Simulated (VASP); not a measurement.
Here is the system:

```
SrSe
1.0
    0.00000     3.18184     3.18184
    3.15034     0.03150     3.15034
    3.15034     3.15034     0.03150
Sr Se
1 1
Direct
  0.00000   0.00000   0.00000
  0.50000   0.50000   0.50000
```

Calculation: PBE GGA, VASP's PBE PAW potentials (set 64) (plane waves; VASP). Numerical set-up: 480 eV cut-off, 8×8×8 Γ-centred mesh, Gaussian smearing of 0.050 eV, potentials Sr_sv Se.

Estimate the energy per atom (σ→0).

```json
{
  "energy per atom (σ→0)": "-4.635 eV/atom"
}
```

Only differences to runs with the same potentials and settings are physical.

The compound is SrSe in the rock salt structure. This cell was strained or had an atom moved on purpose.
